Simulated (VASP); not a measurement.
A convergence study with VASP on AgCl (rock salt): a few settings are varied, all else stays as given below, so the limit is that of these other settings. The cell's lengths are 1 % over those of the tabulated start and one atom is moved, so it is off equilibrium.

```xyz
2
Lattice="0.0000 2.8028 2.8028 2.8028 0.0000 2.8028 2.8028 2.8028 0.0000" Properties=species:S:1:pos:R:3 pbc="T T T"
Ag     0.0000     0.0000     0.0000
Cl     2.8634     2.8028     2.8028
```

These are PBE GGA, VASP's PBE PAW potentials (set 64) (plane waves; VASP) values and carry that method's errors. The last row used: ADDGRID = .TRUE., 500 eV cut-off, 9×9×9 Γ-centred mesh, Gaussian smearing of 0.050 eV, potentials Ag Cl.

Gaps are read on the run's mesh, which can miss a band edge.

```tsv
setting	E (eV/atom)	pressure (GPa)	gap on the mesh (eV)	plane waves
ADDGRID = unset, ENCUT = 200, PREC = Low	-2.6247	-28.01	0.969	295
ADDGRID = unset, ENCUT = 200, PREC = Normal	-2.6239	-28.00	0.969	295
ADDGRID = .TRUE., ENCUT = 200, PREC = Normal	-2.6239	-28.00	0.968	295
ADDGRID = .TRUE., ENCUT = 200, PREC = Accurate	-2.6186	-27.94	0.968	295
ADDGRID = unset, ENCUT = 300, PREC = Low	-2.7027	-0.25	0.951	534
ADDGRID = unset, ENCUT = 300, PREC = Normal	-2.7015	-0.24	0.951	534
ADDGRID = .TRUE., ENCUT = 300, PREC = Normal	-2.7015	-0.25	0.951	534
ADDGRID = .TRUE., ENCUT = 300, PREC = Accurate	-2.7015	-0.25	0.951	534
ADDGRID = unset, ENCUT = 400, PREC = Low	?	-0.11	?	821
ADDGRID = unset, ENCUT = 400, PREC = Normal	-2.6997	-0.11	0.963	821
ADDGRID = .TRUE., ENCUT = 400, PREC = Normal	-2.6997	-0.11	0.963	821
ADDGRID = .TRUE., ENCUT = 400, PREC = Accurate	-2.6997	-0.11	0.963	821
ADDGRID = unset, ENCUT = 500, PREC = Low	?	?	0.965	1139
ADDGRID = unset, ENCUT = 500, PREC = Normal	-2.6998	0.07	0.965	1139
ADDGRID = .TRUE., ENCUT = 500, PREC = Normal	-2.6998	0.07	0.965	1139
ADDGRID = .TRUE., ENCUT = 500, PREC = Accurate	-2.6998	0.07	0.965	1139
```

Question: Some entries are withheld; supply them.

Answer: 
- ADDGRID = unset, ENCUT = 500, PREC = Low, E (eV/atom): -2.7003
- ADDGRID = unset, ENCUT = 500, PREC = Low, pressure (GPa): 0.10
- ADDGRID = unset, ENCUT = 400, PREC = Low, E (eV/atom): -2.7009
- ADDGRID = unset, ENCUT = 400, PREC = Low, gap on the mesh (eV): 0.964

Left out are rungs that failed or repeat a setting and relaxations that didn't move; long series are thinned to 24 rows.

The compound is AgCl in the rock salt structure. The cell was not relaxed at this level, it is distorted from the ideal structure.
